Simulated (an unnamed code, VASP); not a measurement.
# Ti2CF2 in two plane-wave programs, part 2 of 2

Wanted: the spread between two codes on one cell, functional and k mesh. The cell is taken from a series of runs on this material, whose earlier steps may have relaxed, scaled, displaced or heated it; both programs get it as it stands.

VASP 6.6.1 and the unnamed code.

So far: Set-up; VASP: zone-centre phonons, PBEsol.

## (2) VASP: zone-centre phonons, PBEsol (continued)

Level of this step: PBEsol, no spin polarisation; plane waves and PAW (C, Ti_sv, F) (VASP).

Numbers of over 12 decimals in the logs are rounded to 6 here.

OUTCAR, selected parts (step 2):

```text
ion  position               nearest neighbor table
   1  0.000  0.000  0.301-   2 2.08   2 2.08   2 2.08   3 2.08   3 2.08   3 2.08
   2  0.333  0.667  0.335-   1 2.08   1 2.08   1 2.08   4 2.14   4 2.14   4 2.14   3 2.86   3 2.86
                             3 2.86
   3  0.667  0.333  0.267-   1 2.08   1 2.08   1 2.08   5 2.14   5 2.14   5 2.14   2 2.86   2 2.86
                             2 2.86
   4  0.667  0.333  0.373-   2 2.14   2 2.14   2 2.14
   5  0.333  0.667  0.230-   3 2.14   3 2.14   3 2.14

  LATTYP: Found a hexagonal cell.
 ALAT       =     3.0169421057
 C/A-ratio  =    11.0045200858

 Subroutine GETGRP returns: Found 12 space group operations
 (whereof  6 operations were pure point group operations)

The static configuration has the point symmetry C_3v.
 The point group associated with its full space group is D_3d.

 Found     37 irreducible k-points:

   k-points           NKPTS =     37   k-points in BZ     NKDIM =     37   number of bands    NBANDS=     27

   dimension x,y,z NGX =    24 NGY =   24 NGZ =  270
   dimension x,y,z NGXF=    48 NGYF=   48 NGZF=  540

   ENCUT  =  600.0 eV  44.10 Ry    6.64 a.u.   6.03  6.03 66.31*2*pi/ulx,y,z

   NELECT =      42.0000    total number of electrons

 k-points in reciprocal lattice and weights: Automatic mesh
   0.00000000  0.00000000  0.00000000       0.003
   0.05555556  0.00000000  0.00000000       0.019
   0.11111111  0.00000000  0.00000000       0.019
   0.16666667  0.00000000  0.00000000       0.019
   0.22222222  0.00000000  0.00000000       0.019
   0.27777778  0.00000000  0.00000000       0.019
   0.33333333 -0.00000000  0.00000000       0.019
   0.38888889  0.00000000  0.00000000       0.019
   0.44444444  0.00000000  0.00000000       0.019
[...]
0.33333333  0.27777778  0.00000000       0.037
   0.33333333  0.33333333  0.00000000       0.006

 average (electrostatic) potential at core
       1 -56.5847       2 -83.4400       3 -83.4400       4 -83.5872       5 -83.5872

[...]
POSITION                                       TOTAL-FORCE (eV/Angst)
 -----------------------------------------------------------------------------------
      0.00000      0.00000     10.00000        -0.000000     -0.000000      0.000000
     -0.00000      1.74183     11.13207        -0.000000     -0.000000      0.002287
      1.50847      0.87092      8.86793        -0.000000      0.000000     -0.002287
      1.50847      0.87092     12.36928         0.000000     -0.000000      0.031831
     -0.00000      1.74183      7.63072        -0.000000     -0.000000     -0.031831
 -----------------------------------------------------------------------------------
    total drift:                                0.000000      0.000000     -0.000160

 Eigenvectors and eigenvalues of the dynamical matrix
 ----------------------------------------------------

   1 f  =   21.185329 THz   133.111345 2PiTHz  706.666493 cm-1    87.615439 meV
             X         Y         Z           dx          dy          dz
      0.000000  0.000000 10.000000     0.552466   -0.769663    0.000000
     -0.000000  1.741832 11.132067    -0.131473    0.183160   -0.000000
      1.508471  0.870916  8.867933    -0.131473    0.183160    0.000000
      1.508471  0.870916 12.369279    -0.011185    0.015582   -0.000000
     -0.000000  1.741832  7.630721    -0.011185    0.015582    0.000000

   2 f  =   21.185329 THz   133.111345 2PiTHz  706.666493 cm-1    87.615439 meV
             X         Y         Z           dx          dy          dz
      0.000000  0.000000 10.000000     0.769663    0.552466    0.000000
     -0.000000  1.741832 11.132067    -0.183160   -0.131473   -0.000000
      1.508471  0.870916  8.867933    -0.183160   -0.131473    0.000000
      1.508471  0.870916 12.369279    -0.015582   -0.011185   -0.000000
     -0.000000  1.741832  7.630721    -0.015582   -0.011185    0.000000

   3 f  =   21.002548 THz   131.962904 2PiTHz  700.569608 cm-1    86.859522 meV
             X         Y         Z           dx          dy          dz
      0.000000  0.000000 10.000000    -0.000000    0.000000    0.926475
     -0.000000  1.741832 11.132067     0.000000   -0.000000   -0.261837
      1.508471  0.870916  8.867933     0.000000   -0.000000   -0.261837
      1.508471  0.870916 12.369279     0.000000   -0.000000    0.047581
     -0.000000  1.741832  7.630721     0.000000    0.000000    0.047581

   4 f  =   15.554842 THz    97.733956 2PiTHz  518.853687 cm-1    64.329629 meV
             X         Y         Z           dx          dy          dz
      0.000000  0.000000 10.000000    -0.000000   -0.000000    0.000000
     -0.000000  1.741832 11.132067    -0.000000    0.000000   -0.531498
      1.508471  0.870916  8.867933    -0.000000    0.000000    0.531498
      1.508471  0.870916 12.369279     0.000000   -0.000000    0.466380
     -0.000000  1.741832  7.630721     0.000000   -0.000000   -0.466380

   5 f  =   14.713836 THz    92.449755 2PiTHz  490.800724 cm-1    60.851507 meV
             X         Y         Z           dx          dy          dz
      0.000000  0.000000 10.000000    -0.000000   -0.000000   -0.243566
     -0.000000  1.741832 11.132067     0.000000    0.000000   -0.320759
      1.508471  0.870916  8.867933    -0.000000   -0.000000   -0.320759
      1.508471  0.870916 12.369279     0.000000   -0.000000    0.606178
     -0.000000  1.741832  7.630721     0.000000    0.000000    0.606178

   6 f  =    8.740905 THz    54.920729 2PiTHz  291.565223 cm-1    36.149464 meV
             X         Y         Z           dx          dy          dz
      0.000000  0.000000 10.000000    -0.000000    0.000000    0.000000
     -0.000000  1.741832 11.132067     0.000000   -0.000000   -0.466380
      1.508471  0.870916  8.867933    -0.000000    0.000000    0.466380
      1.508471  0.870916 12.369279     0.000000    0.000000   -0.531498
     -0.000000  1.741832  7.630721     0.000000   -0.000000    0.531498

   7 f  =    8.428395 THz    52.957166 2PiTHz  281.140987 cm-1    34.857024 meV
             X         Y         Z           dx          dy          dz
      0.000000  0.000000 10.000000     0.000000   -0.000000    0.000000
     -0.000000  1.741832 11.132067     0.310528   -0.432597    0.000000
      1.508471  0.870916  8.867933    -0.310528    0.432597   -0.000000
      1.508471  0.870916 12.369279    -0.271289    0.377933    0.000000
     -0.000000  1.741832  7.630721     0.271289   -0.377933   -0.000000

   8 f  =    8.428395 THz    52.957166 2PiTHz  281.140987 cm-1    34.857024 meV
             X         Y         Z           dx          dy          dz
      0.000000  0.000000 10.000000    -0.000000   -0.000000   -0.000000
     -0.000000  1.741832 11.132067     0.432597    0.310528   -0.000000
      1.508471  0.870916  8.867933    -0.432597   -0.310528    0.000000
      1.508471  0.870916 12.369279    -0.377933   -0.271289   -0.000000
     -0.000000  1.741832  7.630721     0.377933    0.271289    0.000000

   9 f  =    8.386031 THz    52.690986 2PiTHz  279.727878 cm-1    34.681821 meV
             X         Y         Z           dx          dy          dz
      0.000000  0.000000 10.000000     0.082052   -0.114309   -0.000000
     -0.000000  1.741832 11.132067     0.202551   -0.282178   -0.000000
      1.508471  0.870916  8.867933     0.202551   -0.282178    0.000000
      1.508471  0.870916 12.369279    -0.354443    0.493781   -0.000000
     -0.000000  1.741832  7.630721    -0.354443    0.493781    0.000000

  10 f  =    8.386031 THz    52.690986 2PiTHz  279.727878 cm-1    34.681821 meV
             X         Y         Z           dx          dy          dz
      0.000000  0.000000 10.000000     0.114309    0.082052    0.000000
     -0.000000  1.741832 11.132067     0.282178    0.202551   -0.000000
      1.508471  0.870916  8.867933     0.282178    0.202551    0.000000
      1.508471  0.870916 12.369279    -0.493781   -0.354443    0.000000
     -0.000000  1.741832  7.630721    -0.493781   -0.354443    0.000000

  11 f  =    6.099177 THz    38.322262 2PiTHz  203.446659 cm-1    25.224160 meV
             X         Y         Z           dx          dy          dz
      0.000000  0.000000 10.000000    -0.000000   -0.000000    0.000000
     -0.000000  1.741832 11.132067     0.271285   -0.377937   -0.000000
      1.508471  0.870916  8.867933    -0.271285    0.377937    0.000000
      1.508471  0.870916 12.369279     0.310524   -0.432601   -0.000000
     -0.000000  1.741832  7.630721    -0.310524    0.432601    0.000000

  12 f  =    6.099177 THz    38.322262 2PiTHz  203.446659 cm-1    25.224160 meV
             X         Y         Z           dx          dy          dz
      0.000000  0.000000 10.000000     0.000000    0.000000    0.000000
     -0.000000  1.741832 11.132067     0.377937    0.271285    0.000000
      1.508471  0.870916  8.867933    -0.377937   -0.271285    0.000000
      1.508471  0.870916 12.369279     0.432601    0.310524    0.000000
     -0.000000  1.741832  7.630721    -0.432601   -0.310524    0.000000

  13 f/i=    0.003852 THz     0.024205 2PiTHz    0.128500 cm-1     0.015932 meV
             X         Y         Z           dx          dy          dz
      0.000000  0.000000 10.000000     0.000000    0.000000   -0.286915
     -0.000000  1.741832 11.132067     0.000000    0.000000   -0.573197
      1.508471  0.870916  8.867933     0.000000    0.000000   -0.573197
      1.508471  0.870916 12.369279     0.000000    0.000000   -0.360950
     -0.000000  1.741832  7.630721     0.000000    0.000000   -0.360950

  14 f/i=    0.007417 THz     0.046600 2PiTHz    0.247394 cm-1     0.030673 meV
             X         Y         Z           dx          dy          dz
      0.000000  0.000000 10.000000     0.261961    0.118231    0.000000
     -0.000000  1.741832 11.132067     0.522420    0.235783    0.000000
      1.508471  0.870916  8.867933     0.522420    0.235783    0.000000
      1.508471  0.870916 12.369279     0.328866    0.148426    0.000000
     -0.000000  1.741832  7.630721     0.328866    0.148426    0.000000

  15 f/i=    0.007417 THz     0.046600 2PiTHz    0.247394 cm-1     0.030673 meV
             X         Y         Z           dx          dy          dz
      0.000000  0.000000 10.000000     0.118231   -0.261961    0.000000
     -0.000000  1.741832 11.132067     0.235783   -0.522420    0.000000
      1.508471  0.870916  8.867933     0.235783   -0.522420    0.000000
      1.508471  0.870916 12.369279     0.148426   -0.328866    0.000000
     -0.000000  1.741832  7.630721     0.148426   -0.328866    0.000000

 ELASTIC MODULI CONTR FROM IONIC RELAXATION (kBar)
 Direction    XX          YY          ZZ          XY          YZ          ZX
 --------------------------------------------------------------------------------
 XX        -112.1744    -57.9364   -235.8829      0.0000     90.2039     -0.0000
 YY         -57.9364   -112.1744   -235.8829      0.0000    -90.2039      0.0000
 ZZ        -235.8829   -235.8829   -656.1829      0.0000      0.0000      0.0000
 XY           0.0000      0.0000      0.0000    -27.1190      0.0000     90.5194
 YZ          90.2039    -90.2039      0.0000      0.0000   -301.0432      0.0000
 ZX          -0.0000      0.0000      0.0000     90.5194      0.0000   -302.6245
 --------------------------------------------------------------------------------
```

## (3) the unnamed code: zone-centre phonons, PBEsol

The unnamed code runs on its default PAW (the set named soft_2) files.

The same cell, functional, mesh and smearing now go to the unnamed code, which takes its cutoff from its data sets.

The input, input.yaml:

```yaml
crystal:
  lattice:
    - [3.0169421057, 0.0, 0.0]
    - [-1.5084710529, 2.6127485053, 0.0]
    - [0.0, 0.0, 33.2]
  atoms:
    - { symbol: C, position: [0.0, 0.0, 0.3012048193] }
    - { symbol: Ti, position: [0.3333333333, 0.6666666667, 0.3353032355] }
    - { symbol: Ti, position: [0.6666666667, 0.3333333333, 0.267106403] }
    - { symbol: F, position: [0.6666666667, 0.3333333333, 0.3725686322] }
    - { symbol: F, position: [0.3333333333, 0.6666666667, 0.2298410063] }
  periodic: [true, true, false]
kpoints:
  mp_grid: { grid: [18, 18, 1] }
hamiltonian:
  xc: pbesol
scf:
  occupations: { method: methfessel_paxton, width: 0.15 }
output:
  eigenvalues: true
phonons:
  method: dfpt
```

Started as:

```bash
$ dft run input.yaml --threads 8 --pin off --max-ram 14336MiB --backend cpu --events-out ev --progress --plain --runs-dir out
```

The log of the run:

```text
Warning: crystal.symmetry: narrowed to the stabiliser of the run's FFT grids — unitary ops 12 → 6. A phonons.method: dfpt run fills in the rows of the dynamical matrix that it does not solve by its symmetry operations, which is exact only for operations that map its FFT grids onto themselves: filled in by any other, the frequencies could depend on the order in which like atoms are typed, or, by more than the grids' own error, on where the crystal sits among the grids' points. Excluded: 6 operations. The run can therefore solve more perturbations, solve them on more k-points, or both, and cost more. [rest of the remark cut]
Engine: dft, aarch64-unknown-linux-gnu
Pseudopotentials: kind: paw
Pseudopotential: C, paw, valence charge 4, recommended cutoff 420 eV (normal), C.paw
Pseudopotential: Ti, paw, valence charge 12, recommended cutoff 420 eV (normal), Ti.paw
Pseudopotential: F, paw, valence charge 7, recommended cutoff 420 eV (normal), F.paw
Functional definition: PBEsol
  exchange = pbesol_x
  correlation = pbesol_c
Crystal: 5 atoms, lattice volume = 261.699 Å³
Basis set: ecut = 420 eV, 5031 PW (Γ), exchange–correlation on 48×48×450 points (8 copies of the dense FFT grid, shifted against one another)
Bands: 26, of which v1, the nominal top of the filled ones, is band 21 counted from 1 (20 counted from 0)
Symmetry: 12 space group operations
k-points: 91 of 324 (irreducible under 2 space group operations, time reversal used)
Non-local potential: C, projectors of the file, l = 0: 2, l = 1: 2, l = 2: 1
Non-local potential: Ti, projectors of the file, l = 0: 3, l = 1: 2, l = 2: 3, l = 3: 1
Non-local potential: F, projectors of the file, l = 0: 2, l = 1: 2, l = 2: 1
PAW form: soft (Blöchl's): semilocal exchange-correlation on the pseudo side does not see the compensation charge
PAW frozen core: C, regenerated for the run's functional, and the local potential with it (the file was generated under x = pbe(κ = 0.804, μ = 0.219515), c = pbe(β = 0.066725))
PAW frozen core: Ti, regenerated for the run's functional, and the local potential with it (the file was generated under x = pbe(κ = 0.804, μ = 0.219515), c = pbe(β = 0.066725))
PAW frozen core: F, regenerated for the run's functional, and the local potential with it (the file was generated under x = pbe(κ = 0.804, μ = 0.219515), c = pbe(β = 0.066725))
PAW one-centre angular grid: C, 110 points (default); XC on 64 Gauss nodes
PAW one-centre angular grid: Ti, 590 points (default); XC on 64 Gauss nodes
PAW one-centre angular grid: F, 110 points (default); XC on 64 Gauss nodes
Initial density: superposition of atomic densities (neutral atoms: chi_scale 0, normalization atom), corrected by the library's trained network
Initial wavefunctions: pseudopotential atomic-orbital guess
Functional: x = pbesol(κ = 0.804, μ = 0.123457), c = pbesol(β = 0.046)
SCF iter   1: F=—  HF=-6801.090126 eV  |F-HF|=—  |Δ(HF+E_count)|=         —  Δρ=6.47e-3  dr2=9.59e-2  ethr=1.77e-3  ⟨swp⟩=9.2  Hψ=14615  notcnv=0
preconditioner: auto → LDOS  [metal: Δε(μ)=0.034 eV  Ē_g=7.476 eV  σ=0.150 eV  W_gap=0.19  n_scr=20 (ndim 8)  ℏωp=10.8 eV  f_vac=0.779  D(μ)=1.65/eV (n_scr^D=10)  β→1.0]
SCF iter   2: F=—  HF=-6801.090656 eV  |F-HF|=—  |Δ(HF+E_count)|=   5.30e-4  S|Δr|=    0.00e0  Δρ=7.06e-3  dr2=8.47e-2  ethr=2.28e-4  ⟨swp⟩=3.3  Hψ=6168  notcnv=0  defer=45
SCF iter   3: F=—  HF=-6801.068696 eV  |F-HF|=—  |Δ(HF+E_count)|=   2.20e-2  S|Δr|=    0.00e0  Δρ=8.09e-4  dr2=1.47e-3  ethr=2.02e-4  ⟨swp⟩=2.1  Hψ=3547  notcnv=0  defer=45
SCF iter   4: F=—  HF=-6801.068233 eV  |F-HF|=—  |Δ(HF+E_count)|=   4.63e-4  S|Δr|=    0.00e0  Δρ=2.15e-4  dr2=1.33e-4  ethr=3.49e-6  ⟨swp⟩=4.1  Hψ=6333  notcnv=0  defer=37
SCF iter   5: F=—  HF=-6801.068241 eV  |F-HF|=—  |Δ(HF+E_count)|=   8.27e-6  S|Δr|=    0.00e0  Δρ=7.37e-5  dr2=8.03e-6  ethr=3.17e-7  ⟨swp⟩=2.8  Hψ=4144  notcnv=0  defer=37
SCF iter   6: F=—  HF=-6801.068249 eV  |F-HF|=—  |Δ(HF+E_count)|=   7.47e-6  S|Δr|=    0.00e0  Δρ=1.63e-5  dr2=4.25e-7  ethr=1.91e-8  ⟨swp⟩=3.2  Hψ=5189  notcnv=0  defer=37
SCF iter   7: F=—  HF=-6801.068243 eV  |F-HF|=—  |Δ(HF+E_count)|=   6.24e-6  S|Δr|=    0.00e0  Δρ=3.45e-6  dr2=2.15e-8  ethr=1.01e-9  ⟨swp⟩=3.5  Hψ=5397  notcnv=0  defer=36
SCF iter   8: F=—  HF=-6801.068243 eV  |F-HF|=—  |Δ(HF+E_count)|=   1.71e-7  S|Δr|=    0.00e0  Δρ=9.44e-7  dr2=1.19e-9  ethr=5.11e-11  ⟨swp⟩=3.5  Hψ=5157  notcnv=0  defer=37
SCF iter   9: F=—  HF=-6801.068243 eV  |F-HF|=—  |Δ(HF+E_count)|=   3.73e-8  S|Δr|=    0.00e0  Δρ=1.67e-7  dr2=5.08e-11  ethr=2.82e-12  ⟨swp⟩=3.2  Hψ=5297  notcnv=0  defer=37
SCF iter  10: F=-6801.068243 eV  HF=-6801.068243 eV  |F-HF|=5.82e-11  |Δ(HF+E_count)|=  3.39e-10  S|Δr|=    0.00e0  Δρ=2.27e-8  dr2=8.84e-13  ethr=1.00e-12  ⟨swp⟩=16.4  Hψ=18699  notcnv=0
SCF 1 converged in 10 iterations: F = -6801.068243 eV  dr2 = 8.84e-13
  greatest PAW one-centre occupation: 0.999 electrons in one spin orbital (limit 2), on the Ti atom at site 2 (counted from 0), in its partial waves of l = 0
DFPT response loops at Γ: preconditioner auto → none (partly filled bands, converged f_vac=0.781); β = 0.50; Broyden in place of MSR1
SCF converged after 10 iterations
Stability not checked: this state was not tested for a lower state beside it, because cold or Methfessel-Paxton smearing, or corrected tetrahedra, fill the levels in a way that the test cannot read (fill_not_monotonic; see scf.lower_state_search)
Free energy (F): -6801.068243 eV
Harris-Foulkes:  -6801.068243 eV  (|F-HF|=5.82e-11)
Internal energy: -6801.068339 eV  (E = F + TS)
E sigma→0 (E₀):  -6801.068267 eV
Entropy (-TS):   0.000096 eV (0.019 meV/atom)
Fermi energy:    -4.690461 eV
--- Per-component energies (eV) ---
  E_band       = -1060.749241
  E_kinetic    = 1051.689353
  E_local      = -131852.401707  (includes V_loc(G=0)·N_el)
  E_nonlocal   = 190.510981
  E_hartree    = 65268.316336
  E_xc         = -401.801815
  E_vxc        = -509.763977  (∫ρ·V_xc dr)
  E_paw        = -2526.358204  (= ΣΔE_a)
  E_vpaw       = -477.420888  (= ΣTr[D̂ρ^β])
  E_aug_tail   = 0.004198  (compensation charges beyond the density's cutoff)
  E_ewald      = 61468.587764
  E_core_change = 0.384754  (= ΣΔE_core)
  E_smearing   = 0.000096  (= −TS)
  E_closure    = 0.000000  (closes the sum)
  Σ components = -6801.068243   (vs F -6801.068243, Δ=0.00e0)
--- Band table (eV; the first three rows and the last of 91) ---
  k-point 0: bands = [... 17 lower, -8.5867, -7.3607, -7.3607, -4.7352, -4.7352, -4.4726, -3.0343, -3.0343, ... 1 higher]
  k-point 1: bands = [... 17 lower, -8.5624, -7.4828, -7.3872, -4.7925, -4.6764, -4.4389, -3.0726, -3.0311, ... 1 higher]
  k-point 2: bands = [... 17 lower, -8.5074, -7.7951, -7.4540, -4.9834, -4.5102, -4.3122, -3.1299, -3.0208, ... 1 higher]
  k-point 90: bands = [... 17 lower, -9.2627, -8.6542, -8.2566, -4.8444, -4.2616, -2.9442, -2.6656, -2.6252, ... 1 higher]
--- Phonons (Γ-DFPT): 10 representative perturbations + reference, on 91 of 324 k-points (Σ response iterations 50) ---
  ASR residual: 3.166e-5 → 0.000e0 eV/Å²; symmetrization residual: 1.051e-5 eV/Å²
  The last average, over the group as it would stand without the narrowing to the FFT grids, took up to 3.459e-6 eV/Å² of the zone centre's force constants
  ASR residual per site (eV/Å²): 3.17e-5 2.67e-5 2.50e-5 5.61e-6 7.06e-6
  Γ frequencies (cm⁻¹): 0.00 0.00 0.00 201.46 201.46 274.92 274.92 275.87 275.87 291.92 471.71 517.06 698.44 705.28 705.28
  non-analytic LO–TO correction: not included (Born effective charges unavailable; polar crystals: no LO–TO splitting at Γ)
```

The job ended after 96 s (8 threads of Arm Neoverse V2, shared host; peak memory 2.5 GiB).

## (4) Side by side

Known differences besides the potentials themselves: the unnamed code cuts the interaction across the vacuum, VASP repeats the sheet without a dipole correction; the cutoff is 420 eV in the unnamed code and 600 eV in VASP; the unnamed code makes its cores anew for this functional, VASP keeps those of its PBE data sets. Total energies have different zeros and are not compared.

The two programs side by side:

```tsv
quantity	unnamed code	VASP	difference
optical mode 1 to 2 (cm⁻¹)	201.5	203.4	-0.98 %
optical mode 3 to 4 (cm⁻¹)	274.9	279.7	-1.72 %
optical mode 5 to 6 (cm⁻¹)	275.9	281.1	-1.87 %
optical mode 7 (cm⁻¹)	291.9	291.6	+0.12 %
optical mode 8 (cm⁻¹)	471.7	490.8	-3.89 %
optical mode 9 (cm⁻¹)	517.1	518.9	-0.35 %
optical mode 10 (cm⁻¹)	698.4	700.6	-0.30 %
optical mode 11 to 12 (cm⁻¹)	705.3	706.7	-0.20 %
```

Modes are paired by rising frequency, not by their patterns, so a pair may set unlike modes beside each other; they are those without the splitting of longitudinal modes. Where the cell holds vacuum, a pressure given here is an average over it and none of the material.

## (5) Summary of results

```json
{"r.m.s. difference of the optical zone-centre modes, each program's sorted by frequency (zone-centre phonons, PBEsol)": "6.4 cm⁻¹", "difference in optical mode 8 (zone-centre phonons, PBEsol)": "-3.9 %"}
```

The r.m.s. difference of the optical zone-centre modes, each program's sorted by frequency is 6.4 cm⁻¹ (zone-centre phonons, PBEsol). Among the rows given in per cent, the largest difference of the zone-centre phonons, PBEsol pair is in optical mode 8, -3.9 %. Such differences can come from data sets, numerical settings and the points named under the comparisons, not from the functional's error against experiment.

[Lines on the potential files, build, host, timing and source positions are cut from VASP's logs without a mark.]

[Logs are printed without paths, hosts, clocks, repeated set-up lines and the standing remarks that a program may print on its own settings, such as how far it seeks lower states.]

[Hosts, paths, dates, database ids (printed as entryN), source tags and the programs' standing remarks are cut or masked in the printed files.]

[VASP runs that did not converge can be left out without a line of their own.]
